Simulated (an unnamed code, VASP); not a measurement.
**Ir2Pd (Ir-Pd-Ir stack, (100) layers) in two plane-wave programs**

Aim: how closely do two programs agree when they are given the same cell, functional and k mesh? The cell is taken from a series of runs on this material, whose earlier steps may have relaxed, scaled, displaced or heated it; both programs get it as it stands.

Main program and level: unnamed code; plane waves, with VASP 6.6.1 beside it; PBE.

## (1) Starting point

The cell holds 3 atoms: 2 Ir and 1 Pd. Its edges and angles: a = 2.618 Å, b = 2.618 Å, c = 31.580 Å, α = 90.0°, β = 90.0°, γ = 90.0°. It derives from Ir2Pd. Vacuum lies along c.

Structure file:

```
Ir Pd
1.0
     2.61757    0.00000    0.00000
     0.00000    2.61757    0.00000
     0.00000    0.00000   31.58000
Ir Pd
2 1
Direct
  0.00000 0.00000 0.17116
  0.00000 0.00000 0.30034
  0.50000 0.50000 0.23575
```

## (2) VASP: zone-centre phonons, PBE

Second derivatives magnify differences that forces hide, and they need a tight electronic threshold.

Lines of VASP's logs that name or quote its potential files are left out.

Input file INCAR:

```
SYSTEM = Ir2Pd
PREC = Accurate
ENCUT = 500
EDIFF = 1E-08
NELM = 120
ISMEAR = 1
SIGMA = 0.2
LREAL = .FALSE.
ALGO = Normal
GGA = PE
NBANDS = 20
LASPH = .TRUE.
LORBIT = 11
LWAVE = .FALSE.
LCHARG = .FALSE.
ISIF = 2
IBRION = 8
GGA_COMPAT = .FALSE.
NELMDL = -8
KPAR = 2
```

Input file POSCAR:

```
Ir2Pd
1.0
    2.6175659380      0.0000000000      0.0000000000
    0.0000000000      2.6175659380      0.0000000000
    0.0000000000      0.0000000000     31.5799999848
Ir Pd
2 1
Direct
    0.0000000000      0.0000000000      0.1711608071
    0.0000000000      0.0000000000      0.3003401431
    0.5000000000      0.5000000000      0.2357504751
```

Input file KPOINTS:

```
Automatic mesh
0
Gamma
6 6 1
0 0 0
```

PAW data sets: Ir and Pd (PBE family, release 64).

On the command line:

```console
> mpirun -np 2 vasp_std
```

Numbers of over 12 decimals in the logs are rounded to 6 here.

The log of the run:

```text
[banner, memory and clock lines left out]
running    2 mpi-ranks, on    1 nodes
 distrk:  each k-point on    1 cores,    2 groups
 distr:  one band on    1 cores,    1 groups

 POSCAR found type information on POSCAR IrPd
 POSCAR found :  2 types and       3 ions
 LDA part: xc-table for (Slater+PW92), standard interpolation
 POSCAR, INCAR and KPOINTS ok, starting setup
 FFT: planning ... GRIDC
 FFT: planning ... GRID_SOFT
 FFT: planning ... GRID
 WAVECAR not read
 entering main loop
       N       E                     dE             d eps       ncg     rms          rms(c)
DAV:   1     0.217838259562E+03    0.21784E+03   -0.99632E+03   408   0.105E+03
DAV:   2    -0.405881551897E+01   -0.22190E+03   -0.20187E+03   480   0.288E+02
DAV:   3    -0.205213062798E+02   -0.16462E+02   -0.15394E+02   496   0.758E+01
DAV:   4    -0.210795998467E+02   -0.55829E+00   -0.53803E+00   464   0.143E+01
DAV:   5    -0.210946365817E+02   -0.15037E-01   -0.14990E-01   524   0.228E+00
DAV:   6    -0.210951337252E+02   -0.49714E-03   -0.49703E-03   572   0.347E-01
DAV:   7    -0.210951395033E+02   -0.57781E-05   -0.57781E-05   532   0.317E-02
DAV:   8    -0.210951397719E+02   -0.26858E-06   -0.26867E-06   592   0.572E-03    0.185E+01
DAV:   9    -0.200759223636E+02    0.10192E+01   -0.35905E+00   512   0.202E+01    0.834E+00
DAV:  10    -0.214468403464E+02   -0.13709E+01   -0.14458E+01   484   0.369E+01    0.127E+01
DAV:  11    -0.202255498437E+02    0.12213E+01   -0.12816E+00   476   0.157E+01    0.558E+00
DAV:  12    -0.198307726540E+02    0.39478E+00   -0.16084E+00   500   0.153E+01    0.114E+00
DAV:  13    -0.198265748242E+02    0.41978E-02   -0.10960E-01   472   0.362E+00    0.267E-01
DAV:  14    -0.198263836298E+02    0.19119E-03   -0.30187E-03   540   0.451E-01    0.116E-01
[...]
DAV:  25    -0.198264415409E+02   -0.90043E-06   -0.13076E-08   300   0.542E-04    0.586E-05
DAV:  26    -0.198264417556E+02   -0.21470E-06   -0.32168E-09   288   0.295E-04    0.559E-05
DAV:  27    -0.198264418858E+02   -0.13023E-06   -0.11179E-09   280   0.212E-04    0.440E-05
DAV:  28    -0.198264419573E+02   -0.71480E-07   -0.37841E-10   280   0.814E-05    0.146E-05
DAV:  29    -0.198264420177E+02   -0.60432E-07   -0.37426E-10   276   0.105E-04    0.267E-05
DAV:  30    -0.198264420304E+02   -0.12734E-07   -0.45068E-11   268   0.964E-05    0.108E-05
DAV:  31    -0.198264420453E+02   -0.14825E-07   -0.10998E-11   256   0.352E-05    0.115E-05
DAV:  32    -0.198264420486E+02   -0.33133E-08    0.10549E-11   260   0.403E-05
   1 F= -.19826442E+02 E0= -.19836963E+02  d E =0.315639E-01
 Linear response reoptimize wavefunctions to high precision
DAV:   1    -0.198264420504E+02   -0.17990E-08    0.17389E-11   248   0.171E-05
DAV:   2    -0.198264420503E+02    0.72760E-10    0.26696E-11   272   0.781E-06
 Linear response DOF=           4
 Linear response progress:
  Degree of freedom:   1/  4
       N       E                     dE             d eps       ncg     rms          rms(c)
RMM:   1    -0.174230697030E+00   -0.17423E+00   -0.14661E-01  1057   0.250E+00
RMM:   2    -0.173043694631E+00    0.11870E-02   -0.45183E-03   927   0.492E-01    0.122E-01
RMM:   3    -0.172411690942E+00    0.63200E-03   -0.32050E-04   919   0.123E-01    0.699E-02
RMM:   4    -0.172015863562E+00    0.39583E-03   -0.55772E-04   974   0.133E-01    0.684E-02
RMM:   5    -0.171971416135E+00    0.44447E-04   -0.27612E-05   989   0.382E-02    0.170E-02
RMM:   6    -0.171956840214E+00    0.14576E-04   -0.33252E-06   918   0.121E-02    0.910E-03
RMM:   7    -0.171903911342E+00    0.52929E-04   -0.45828E-06   959   0.133E-02    0.182E-03
RMM:   8    -0.171900599728E+00    0.33116E-05   -0.19697E-07  1009   0.386E-03    0.759E-04
RMM:   9    -0.171897513485E+00    0.30862E-05   -0.40996E-08  1010   0.100E-03    0.556E-04
RMM:  10    -0.171894354879E+00    0.31586E-05   -0.27426E-09  1005   0.530E-04    0.218E-04
RMM:  11    -0.171894069020E+00    0.28586E-06   -0.95377E-09  1039   0.168E-04    0.334E-05
RMM:  12    -0.171894149848E+00   -0.80828E-07   -0.70092E-09  1043   0.681E-05    0.224E-05
RMM:  13    -0.171894196116E+00   -0.46268E-07   -0.58140E-09  1029   0.496E-05    0.586E-06
RMM:  14    -0.171894216430E+00   -0.20314E-07   -0.68710E-09  1074   0.373E-05    0.146E-06
RMM:  15    -0.171894226166E+00   -0.97361E-08    0.54839E-10   825   0.339E-05    0.376E-07
 first order change of Fermi-energy  -0.16054E-02
 force on displaced ion       1 direction 1 :  -2.697   0.000   0.005
 Linear response progress:
  Degree of freedom:   2/  4
       N       E                     dE             d eps       ncg     rms          rms(c)
RMM:   1    -0.258150734609E+00   -0.25815E+00   -0.16594E-01   664   0.253E+00
RMM:   2    -0.255328335708E+00    0.28224E-02   -0.37975E-03   568   0.525E-01    0.224E-01
RMM:   3    -0.261424361200E+00   -0.60960E-02   -0.15131E-03   535   0.312E-01    0.778E-01
RMM:   4    -0.255207032792E+00    0.62173E-02   -0.51491E-04   520   0.204E-01    0.167E-01
RMM:   5    -0.255683176007E+00   -0.47614E-03   -0.77337E-04   613   0.186E-01    0.191E-01
RMM:   6    -0.255544650417E+00    0.13853E-03   -0.46131E-04   603   0.150E-01    0.687E-02
RMM:   7    -0.255451280590E+00    0.93370E-04   -0.26351E-05   582   0.367E-02    0.944E-03
RMM:   8    -0.255375349824E+00    0.75931E-04   -0.40874E-06   619   0.130E-02    0.387E-03
RMM:   9    -0.255349886546E+00    0.25463E-04   -0.39091E-07   639   0.452E-03    0.225E-03
RMM:  10    -0.255350030282E+00   -0.14374E-06   -0.45389E-08   625   0.138E-03    0.483E-04
RMM:  11    -0.255348632816E+00    0.13975E-05   -0.94183E-09   649   0.524E-04    0.172E-04
RMM:  12    -0.255348161469E+00    0.47135E-06   -0.66231E-09   625   0.301E-04    0.542E-05
RMM:  13    -0.255348548433E+00   -0.38696E-06   -0.40231E-09   656   0.106E-04    0.267E-05
RMM:  14    -0.255348836078E+00   -0.28764E-06   -0.45773E-09   680   0.871E-05    0.147E-05
RMM:  15    -0.255348885055E+00   -0.48978E-07   -0.47911E-09   701   0.665E-05    0.153E-05
RMM:  16    -0.255348918255E+00   -0.33200E-07   -0.67026E-09   703   0.780E-05    0.595E-06
RMM:  17    -0.255348927094E+00   -0.88388E-08   -0.14414E-08   707   0.455E-05    0.303E-06
 first order change of Fermi-energy  -0.95239E-01
 force on displaced ion       1 direction 3 :   0.000  -0.000  -6.523
 Linear response progress:
  Degree of freedom:   3/  4
       N       E                     dE             d eps       ncg     rms          rms(c)
RMM:   1    -0.243783110010E+00   -0.24378E+00   -0.23921E-01  1139   0.318E+00
RMM:   2    -0.241206233155E+00    0.25769E-02   -0.50372E-03   901   0.645E-01    0.123E-01
RMM:   3    -0.241030927732E+00    0.17531E-03   -0.28319E-04   959   0.136E-01    0.723E-02
RMM:   4    -0.241063265961E+00   -0.32338E-04   -0.64191E-04   957   0.137E-01    0.214E-02
RMM:   5    -0.241032995468E+00    0.30270E-04    0.13916E-06   961   0.279E-02    0.162E-02
RMM:   6    -0.240922828497E+00    0.11017E-03   -0.10348E-05   947   0.208E-02    0.338E-03
RMM:   7    -0.240911848446E+00    0.10980E-04    0.89723E-08   972   0.641E-03    0.168E-03
RMM:   8    -0.240908768576E+00    0.30799E-05    0.12117E-07   980   0.233E-03    0.726E-04
RMM:   9    -0.240912931585E+00   -0.41630E-05    0.18205E-08   983   0.107E-03    0.109E-04
RMM:  10    -0.240913001594E+00   -0.70009E-07    0.90409E-09  1012   0.280E-04    0.117E-04
RMM:  11    -0.240912150265E+00    0.85133E-06    0.35053E-09   980   0.167E-04    0.212E-05
RMM:  12    -0.240911941857E+00    0.20841E-06   -0.13285E-09  1041   0.660E-05    0.554E-06
RMM:  13    -0.240911928918E+00    0.12940E-07   -0.79300E-09  1029   0.287E-05    0.162E-06
RMM:  14    -0.240911920337E+00    0.85805E-08   -0.14298E-08  1034   0.216E-05    0.151E-06
 first order change of Fermi-energy   0.10161E-02
 force on displaced ion       3 direction 1 :  -5.940   0.000   0.000
 Linear response progress:
  Degree of freedom:   4/  4
       N       E                     dE             d eps       ncg     rms          rms(c)
RMM:   1    -0.304446027530E+00   -0.30445E+00   -0.19376E-01   757   0.334E+00
RMM:   2    -0.301308783007E+00    0.31372E-02   -0.77527E-03   564   0.739E-01    0.221E-01
RMM:   3    -0.302509466444E+00   -0.12007E-02   -0.57863E-04   615   0.181E-01    0.359E-01
RMM:   4    -0.301565835645E+00    0.94363E-03   -0.10708E-04   527   0.705E-02    0.162E-01
RMM:   5    -0.301899280207E+00   -0.33344E-03   -0.22372E-04   648   0.929E-02    0.131E-02
RMM:   6    -0.301891592455E+00    0.76878E-05   -0.49497E-06   581   0.181E-02    0.832E-03
RMM:   7    -0.301836939822E+00    0.54653E-04   -0.45030E-06   614   0.117E-02    0.348E-03
RMM:   8    -0.301832983410E+00    0.39564E-05   -0.11234E-07   596   0.310E-03    0.260E-03
RMM:   9    -0.301827488591E+00    0.54948E-05   -0.41430E-08   570   0.146E-03    0.454E-04
RMM:  10    -0.301826551365E+00    0.93723E-06   -0.12982E-08   645   0.631E-04    0.168E-04
RMM:  11    -0.301826688591E+00   -0.13723E-06    0.89149E-10   648   0.174E-04    0.161E-04
RMM:  12    -0.301826586569E+00    0.10202E-06    0.26174E-09   656   0.120E-04    0.298E-05
RMM:  13    -0.301826457724E+00    0.12884E-06    0.17443E-09   658   0.527E-05    0.208E-05
RMM:  14    -0.301826426512E+00    0.31212E-07   -0.55730E-08   646   0.103E-04    0.115E-05
RMM:  15    -0.301826481445E+00   -0.54932E-07    0.19641E-07   692   0.450E-05    0.594E-06
RMM:  16    -0.301826485429E+00   -0.39842E-08   -0.24523E-08   698   0.402E-05    0.600E-06
 first order change of Fermi-energy  -0.41329E-03
 force on displaced ion       3 direction 3 :   0.000   0.000  -9.963
 Linear response finished
```

From OUTCAR (step 2):

```text
ion  position               nearest neighbor table
   1  0.000  0.000  0.171-   3 2.75   3 2.75   3 2.75   3 2.75
   2  0.000  0.000  0.300-   3 2.75   3 2.75   3 2.75   3 2.75
   3  0.500  0.500  0.236-   1 2.75   1 2.75   1 2.75   1 2.75   2 2.75   2 2.75   2 2.75   2 2.75

  LATTYP: Found a simple tetragonal cell.
 ALAT       =     2.6175659380
 C/A-ratio  =    12.0646435401

 Subroutine GETGRP returns: Found 16 space group operations
 (whereof  8 operations were pure point group operations)

The static configuration has the point symmetry C_4v.
 The point group associated with its full space group is D_4h.

 Found     10 irreducible k-points:

   k-points           NKPTS =     10   k-points in BZ     NKDIM =     10   number of bands    NBANDS=     20

   dimension x,y,z NGX =    20 NGY =   20 NGZ =  240
   dimension x,y,z NGXF=    40 NGYF=   40 NGZF=  480

   ENCUT  =  500.0 eV  36.75 Ry    6.06 a.u.   4.77  4.77 57.58*2*pi/ulx,y,z

   NELECT =      28.0000    total number of electrons

 k-points in reciprocal lattice and weights: Automatic mesh
   0.00000000  0.00000000  0.00000000       0.028
   0.16666667  0.00000000  0.00000000       0.111
   0.33333333  0.00000000  0.00000000       0.111
   0.50000000  0.00000000  0.00000000       0.056
   0.16666667  0.16666667  0.00000000       0.111
   0.33333333  0.16666667  0.00000000       0.222
   0.50000000  0.16666667  0.00000000       0.111
   0.33333333  0.33333333  0.00000000       0.111
   0.50000000  0.33333333  0.00000000       0.111
   0.50000000  0.50000000  0.00000000       0.028

 average (electrostatic) potential at core
       1 -60.8139       2 -60.8139       3 -83.6212

  Total        0.2750383      0.2750383      0.0655908      0.0000000      0.0000000      0.0000000
  in kB        2.0365557      2.0365557      0.4856758      0.0000000      0.0000000      0.0000000
  external PRESSURE =       1.5195957 kB  Pullay stress =       0.0000000 kB

  energy-cutoff  :      500.00
  volume of cell :      216.38
      direct lattice vectors                 reciprocal lattice vectors
     2.617565938  0.000000000  0.000000000     0.382034311  0.000000000  0.000000000
     0.000000000  2.617565938  0.000000000     0.000000000  0.382034311  0.000000000
     0.000000000  0.000000000 31.579999985     0.000000000  0.000000000  0.031665611

 POSITION                                       TOTAL-FORCE (eV/Angst)
 -----------------------------------------------------------------------------------
      0.00000      0.00000      5.40526         0.000000      0.000000     -0.022629
      0.00000      0.00000      9.48474         0.000000      0.000000      0.022629
      1.30878      1.30878      7.44500         0.000000      0.000000     -0.000000
 -----------------------------------------------------------------------------------
    total drift:                               -0.000000     -0.000000      0.000029

 Eigenvectors and eigenvalues of the dynamical matrix
 ----------------------------------------------------

   1 f  =    5.404905 THz    33.960021 2PiTHz  180.288233 cm-1    22.352882 meV
             X         Y         Z           dx          dy          dz
      0.000000  0.000000  5.405258    -0.000000    0.000000   -0.329214
      0.000000  0.000000  9.484742    -0.000000    0.000000   -0.329214
      1.308783  1.308783  7.445000     0.000000   -0.000000    0.885006

   2 f  =    4.170168 THz    26.201935 2PiTHz  139.101817 cm-1    17.246419 meV
             X         Y         Z           dx          dy          dz
      0.000000  0.000000  5.405258     0.305321    0.120568    0.000000
      0.000000  0.000000  9.484742     0.305321    0.120568   -0.000000
      1.308783  1.308783  7.445000    -0.823806   -0.325313   -0.000000

   3 f  =    4.170168 THz    26.201935 2PiTHz  139.101817 cm-1    17.246419 meV
             X         Y         Z           dx          dy          dz
      0.000000  0.000000  5.405258    -0.120568    0.305321   -0.000000
      0.000000  0.000000  9.484742    -0.120568    0.305321   -0.000000
      1.308783  1.308783  7.445000     0.325313   -0.823806   -0.000000

   4 f  =    3.202168 THz    20.119814 2PiTHz  106.812822 cm-1    13.243096 meV
             X         Y         Z           dx          dy          dz
      0.000000  0.000000  5.405258    -0.000000   -0.000000    0.707107
      0.000000  0.000000  9.484742    -0.000000   -0.000000   -0.707107
      1.308783  1.308783  7.445000     0.000000   -0.000000    0.000000

   5 f  =    1.763642 THz    11.081288 2PiTHz   58.828758 cm-1     7.293833 meV
             X         Y         Z           dx          dy          dz
      0.000000  0.000000  5.405258     0.452682    0.543211   -0.000000
      0.000000  0.000000  9.484742    -0.452682   -0.543211    0.000000
      1.308783  1.308783  7.445000    -0.000000   -0.000000   -0.000000

   6 f  =    1.763642 THz    11.081288 2PiTHz   58.828758 cm-1     7.293833 meV
             X         Y         Z           dx          dy          dz
      0.000000  0.000000  5.405258     0.543211   -0.452682   -0.000000
      0.000000  0.000000  9.484742    -0.543211    0.452682    0.000000
      1.308783  1.308783  7.445000    -0.000000    0.000000    0.000000

   7 f/i=    0.000254 THz     0.001599 2PiTHz    0.008487 cm-1     0.001052 meV
             X         Y         Z           dx          dy          dz
      0.000000  0.000000  5.405258    -0.000000   -0.000000   -0.625794
      0.000000  0.000000  9.484742    -0.000000   -0.000000   -0.625794
      1.308783  1.308783  7.445000    -0.000000   -0.000000   -0.465580

   8 f/i=    0.006528 THz     0.041014 2PiTHz    0.217735 cm-1     0.026996 meV
             X         Y         Z           dx          dy          dz
      0.000000  0.000000  5.405258     0.192860    0.595859   -0.000000
      0.000000  0.000000  9.484742     0.192860    0.595859   -0.000000
      1.308783  1.308783  7.445000     0.142956    0.441677   -0.000000

   9 f/i=    0.006528 THz     0.041014 2PiTHz    0.217735 cm-1     0.026996 meV
             X         Y         Z           dx          dy          dz
      0.000000  0.000000  5.405258    -0.595859    0.192860   -0.000000
      0.000000  0.000000  9.484742    -0.595859    0.192860   -0.000000
      1.308783  1.308783  7.445000    -0.441677    0.142956   -0.000000

 ELASTIC MODULI CONTR FROM IONIC RELAXATION (kBar)
 Direction    XX          YY          ZZ          XY          YZ          ZX
 --------------------------------------------------------------------------------
 XX        -167.9431   -167.9431   -288.0543      0.0000     -0.0000     -0.0000
 YY        -167.9431   -167.9431   -288.0543      0.0000     -0.0000     -0.0000
 ZZ        -288.0543   -288.0543   -494.0677      0.0000     -0.0000     -0.0000
 XY           0.0000      0.0000      0.0000      0.0000      0.0000      0.0000
 YZ          -0.0000     -0.0000     -0.0000      0.0000   -113.4913      0.0000
 ZX          -0.0000     -0.0000     -0.0000      0.0000      0.0000    -92.8744
 --------------------------------------------------------------------------------
```

Energies printed during the response cycles are not total energies of the cell.

(Continued in part 2 of 2.)

[Lines on the potential files, build, host, timing and source positions are cut from VASP's logs without a mark.]

[Logs are printed without paths, hosts, clocks, repeated set-up lines and the standing remarks that a program may print on its own settings, such as how far it seeks lower states.]

[Hosts, paths, dates, database ids (printed as entryN), source tags and the programs' standing remarks are cut or masked in the printed files.]

[VASP runs that did not converge can be left out without a line of their own.]
